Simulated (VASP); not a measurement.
# Al3Cu2 in VASP: a series of runs

Al3Cu2 is run at these levels: PBEsol; tasks: single point.

All numbers are computed with VASP 6.6.1; they aren't measurements. Logs are shortened: lines on timing, memory, paths and dates and some standing lists are left out, and cuts for length are marked.

### Step 1. The cell of the first run

The cell holds a disordered packing, 20 atoms: a = 6.895 Å, b = 6.976 Å, c = 7.003 Å, α = 89.88°, β = 90.99°, γ = 93.07°.

### Step 2. Single point, PBEsol

The input, INCAR:

```
ALGO = Normal
EDIFF = 1E-7
ENCUT = 520
GGA = PS
ISIF = 2
ISMEAR = -1
ISYM = 0
LASPH = True
LCHARG = False
LREAL = Auto
LWAVE = False
NBANDS = 78
NELM = 60
PREC = Accurate
SIGMA = 0.1069
```

The input, KPOINTS:

```
Automatic mesh
0
Gamma
  1 1 1
  0.25 0.25 0.25
```

The input, POSCAR:

```
Al3Cu2
1.0
    6.8921920000     -0.1854640000     -0.0600550000
   -0.1854640000      6.9738980000      0.0067840000
   -0.0600550000      0.0067840000      7.0022850000
Al Cu
12 8
Direct
    0.4736351571      0.0610296567      0.9914018259
    0.2101484565      0.9613561931      0.6033227190
    1.0514142813      1.0390770847      0.9084456839
    0.4743785372      0.8690442484      0.3198990339
    0.8093531648      0.3830645988      0.9732364498
    0.6057696804      0.5008914940      0.6462676755
    0.7955540776      0.1593917253      0.7053371416
    0.6935885698      0.7842667013      0.9992232530
    0.1484434971      0.3685380706      0.4121478363
    0.0853854676      0.6785864179      0.1533708345
    0.4652107135      0.3895695109      0.1836389678
    0.3006333357      0.6460226307      0.7670590268
    0.8868912488      0.9023096372      0.4429575468
    0.8958140766      0.2074377638      0.2584693220
    0.2308337965      0.0655694260      0.2305233078
    0.9193328703      0.7209569452      0.7777053581
    0.2666975070      0.3062109430      0.6941190174
    0.6194760330      0.8544192560      0.6684496922
    0.7135031196      0.5944460300      0.3319815900
    0.4744884963      0.1449532058      0.4642780241
```

Potentials or basis: VASP PAW PBE potentials, release 64 (Al, Cu).

Started as:

```bash
$ cat potpaw_PBE.64/Al/POTCAR potpaw_PBE.64/Cu/POTCAR > POTCAR
$ mpirun -np 1 vasp_std > vasp.out
```

OUTCAR:

```text
EDIFF = 1E-7
   ENCUT = 520
   GGA = PS
   ISIF = 2
   ISMEAR = -1
   ISYM = 0
   LASPH = True
   LREAL = Auto
   NELM = 60
   PREC = Accurate

 ion  position               nearest neighbor table
   1  0.474  0.061  0.991-  15 2.39   8 2.52   4 2.66  11 2.66  18 2.91   3 2.95   7 3.07  17 3.07
                             5 3.14   2 3.30
   2  0.210  0.961  0.603-  20 2.39   3 2.49  13 2.49  17 2.50  12 2.58  15 2.71   4 2.82  16 2.84
                            18 2.98   9 3.18   1 3.30   7 3.33
   3  0.051  0.039  0.908-   7 2.43   2 2.49  16 2.52  15 2.56  17 2.77   1 2.95  14 2.96   5 3.03
                             8 3.04  10 3.06
   4  0.474  0.869  0.320-  20 2.18  15 2.30  19 2.59  18 2.63   1 2.66   8 2.81   2 2.82  13 2.95
                            10 3.14
   5  0.809  0.383  0.973-  14 2.42   7 2.44  16 2.80   6 2.81  11 2.82   8 2.96  10 3.00  19 3.02
                             3 3.03   1 3.14
   6  0.606  0.501  0.646-  19 2.41  18 2.47  12 2.54  17 2.67  16 2.73   7 2.81   5 2.81  20 2.89
                             8 3.20
   7  0.796  0.159  0.705-  18 2.40   3 2.43   5 2.44  13 2.68  20 2.76   6 2.81   1 3.07   2 3.33
[... 5 lines left out ...]
  10  0.085  0.679  0.153-   9 2.86  16 2.87  15 2.88  19 2.90  13 2.96   5 3.00   8 3.02   3 3.06
                            12 3.12   4 3.14
  11  0.465  0.390  0.184-  19 2.39  20 2.60   1 2.66   9 2.73  15 2.73   5 2.82   8 3.36
  12  0.301  0.646  0.767-  17 2.42   6 2.54   2 2.58  18 2.67  16 2.71  10 3.12   8 3.24   9 3.28

  13  0.887  0.902  0.443-  18 2.46  14 2.49   2 2.49  19 2.52  16 2.67   7 2.68   4 2.95  10 2.96

  14  0.896  0.207  0.258-   9 2.28   5 2.42  13 2.49  15 2.57   3 2.96
  15  0.231  0.066  0.231-   4 2.30  20 2.37   1 2.39   3 2.56   9 2.56  14 2.57   2 2.71  11 2.73
                            10 2.88
  16  0.919  0.721  0.778-   8 2.28  18 2.42   3 2.52  13 2.67  12 2.71   6 2.73   5 2.80   2 2.84
                            10 2.87
  17  0.267  0.306  0.694-   9 2.18  12 2.42  20 2.48   2 2.50   6 2.67   3 2.77   1 3.07
  18  0.619  0.854  0.668-   7 2.40   8 2.42  16 2.42  13 2.46   6 2.47   4 2.63  12 2.67  20 2.70
                             1 2.91   2 2.98
  19  0.714  0.594  0.332-  11 2.39   6 2.41  13 2.52   4 2.59   8 2.68  10 2.90   5 3.02
  20  0.474  0.145  0.464-   4 2.18  15 2.37   2 2.39  17 2.48  11 2.60  18 2.70   7 2.76   9 2.82
                             6 2.89

IMPORTANT INFORMATION: All symmetrisations will be switched off!
NOSYMM: (Re-)initialisation of all symmetry stuff for point group C_1.

----------------------------------------------------------------------------------------

                                     Primitive cell

  volume of cell :     336.3018

  direct lattice vectors                    reciprocal lattice vectors
[... 110 lines left out ...]
   NELECT =     124.0000    total number of electrons
   NUPDOWN=      -1.0000    fix difference up-down
   EMIN   =  10.00;   EMAX   =-10.00  energy-range for DOS
   EFERMI =   0.00;   METHOD = LEGACY
   ISMEAR =    -1;   SIGMA  =   0.11  broadening in eV -4-tet -1-fermi 0-gaus
   EFERMI_NEDOS =   21; number of points for ismear=-14 and -15
   IALGO  =     38    algorithm
   IMIX   =      4    mixing-type and parameters
     AMIX     =   0.40;   BMIX     =  1.00
     AMIX_MAG =   1.60;   BMIX_MAG =  1.00
  volume/ion in A,a.u.               =      16.82       113.47
  Fermi-wavevector in a.u.,A,eV,Ry     =   1.173921  2.218390 18.750072  1.378091
  Thomas-Fermi vector in A             =   2.310327
   LORBIT       =      0    0 simple, 1 ext, 2 COOP (PROOUT), +10 PAW based schemes
   GGA     = PS    functional components
   LHFCALC =     F    Hartree Fock is set to
   AEXX    =    0.0000 exact exchange contribution
   IVDW    =     0    specifies the selected vdW correction
   LEPSILON=     F    determine dielectric tensor
   LRPA    =     F    only Hartree local field effects (RPA)
 non-spin polarized calculation
  energy-cutoff  :      520.00
  volume of cell :      336.30
 maximum number of plane-waves:      9078
 NGX is ok and might be reduce to    54
   NGX = 25   NGY = 25   NGZ = 27

 number of electron     123.9999963 magnetization

 Free energy of the ion-electron system (eV)
  ---------------------------------------------------
  ext. energy  EPLUGINS =         0.00000000
  ---------------------------------------------------
  free energy    TOTEN  =       -79.23693429 eV

  energy without entropy =      -78.88993929  energy(sigma->0) =      -79.06343679

 E-fermi :   6.6437     XC(G=0): -10.4031

 val. band max:        6.5259074151   @ k =   0.2500   0.2500   0.2500
 cond. band min:       6.7767853081   @ k =   0.2500   0.2500   0.2500
 fundamental gap:      0.2508778930
 Fermi energy:         6.6436532035

 k-point     1 :       0.2500    0.2500    0.2500
  band No.  band energies     occupation
      1      -3.1850      2.00000
      2      -2.0477      2.00000
      3      -1.6100      2.00000
      4      -1.4884      2.00000
      5      -0.4726      2.00000
      6      -0.1363      2.00000
[... 66 lines left out ...]
     73       8.7894      0.00000
     74       8.9986      0.00000
 [bands above 74 left out]

------------------------ aborting loop because EDIFF is reached ----------------------------------------

  FORCE on cell =-STRESS in cart. coord.  units (eV):
  Direction    XX          YY          ZZ          XY          YZ          ZX
  --------------------------------------------------------------------------------------
  -------------------------------------------------------------------------------------
  Total      -11.9740463      2.0033216     -2.6111226    -12.5696580     -6.4851296     -7.7135208
  in kB      -57.0456289      9.5440368    -12.4396654    -59.8831863    -30.8958464    -36.7480327
  external PRESSURE =     -19.9804192 kB  Pullay stress =       0.0000000 kB

 VOLUME and BASIS-vectors are now :
 -----------------------------------------------------------------------------
  energy-cutoff  :      520.00
  volume of cell :      336.30
      direct lattice vectors                 reciprocal lattice vectors
     6.892192000 -0.185464000 -0.060055000     0.145206421  0.003860415  0.001241621
    -0.185464000  6.973898000  0.006784000     0.003860415  0.143494598 -0.000105913
    -0.060055000  0.006784000  7.002285000     0.001241621 -0.000105913  0.142821277

 POSITION                                       TOTAL-FORCE (eV/Angst)
 -----------------------------------------------------------------------------------
      3.19353      0.34450      6.91405        -0.092149      0.723879     -1.199463
      1.23385      6.66952      4.21854        -0.036509     -0.132645     -1.120464
      0.29255      0.26915      6.35837         0.691616      0.005933      2.253284
      3.08912      5.97482      2.21743         1.278522     -2.998103     -0.504773
      5.44872      2.52795      6.76887        -0.111925      1.176266      0.732894
      4.04337      3.38520      4.49237         0.470324     -0.989001     -0.221774
[... 12 lines left out ...]
      4.78741      4.01553      2.28581         0.711506      0.229508     -0.697270
      3.21550      0.92604      3.22349         1.078569      2.104836      1.207425
 -----------------------------------------------------------------------------------
    total drift:                               -0.002405     -0.000863     -0.006299

  FREE ENERGIE OF THE ION-ELECTRON SYSTEM (eV)
  ---------------------------------------------------
  free  energy   TOTEN  =       -79.2369342929 eV

  energy  without entropy=      -78.8899392943  energy(sigma->0) =      -79.06343679
```

stdout:

```text
POSCAR found type information on POSCAR AlCu
 POSCAR found :  2 types and      20 ions
 scaLAPACK will be used
 -----------------------------------------------------------------------------
|                                                                             |
|                                                                             |
|     You enforced a specific xc type in the INCAR file but a different       |
|     I HOPE YOU KNOW WHAT YOU ARE DOING!                                     |
|                                                                             |
 -----------------------------------------------------------------------------

 LDA part: xc-table for (Slater+PW92), standard interpolation
 POSCAR, INCAR and KPOINTS ok, starting setup
 FFT: planning ... GRIDC
 FFT: planning ... GRID_SOFT
 FFT: planning ... GRID
 WAVECAR not read
 entering main loop
```

Run time: 2.6 min. Hardware: 1 thread of Intel Xeon 8259CL, shared host; peak memory 0.37 GiB.

Results:

```yaml
Free_energy: -79.2369 eV
Pressure: -2.0 GPa
Largest_force: 3.298 eV/Å
```

Forces in eV/Å, atoms in the order of the input:
```
Al  -0.092  0.724 -1.199
Al  -0.037 -0.133 -1.120
Al   0.692  0.006  2.253
Al   1.279 -2.998 -0.505
Al  -0.112  1.176  0.733
Al   0.470 -0.989 -0.222
Al  -0.644  0.157 -2.570
Al   0.035 -0.615  1.675
Al  -0.373  0.938 -0.858
Al  -0.091  0.235 -0.043
Al  -0.370  0.404 -0.298
Al  -0.898  0.053  0.938
Cu   0.074 -0.039 -0.452
Cu  -1.018 -0.540 -0.118
Cu  -1.497  0.157 -0.195
Cu   1.417 -0.359 -0.425
Cu   0.740 -0.484  2.165
Cu  -1.365 -0.027 -0.270
Cu   0.712  0.230 -0.697
Cu   1.079  2.105  1.207
```

Levels at points of the mesh, in eV from the Fermi level:
```
           k point  band 60  band 61  band 62  band 63  band 64  band 65
(0.25, 0.25, 0.25)    -1.18    -0.30    -0.12     0.13     0.27     0.52
```

Caveat: the k points lie up to 0.91 Å⁻¹ apart; the atoms stand as in a frame of molecular dynamics; the PAW data sets were made with another functional, which shifts forces and pressure a little.

(Continued in part 2 of 3.)
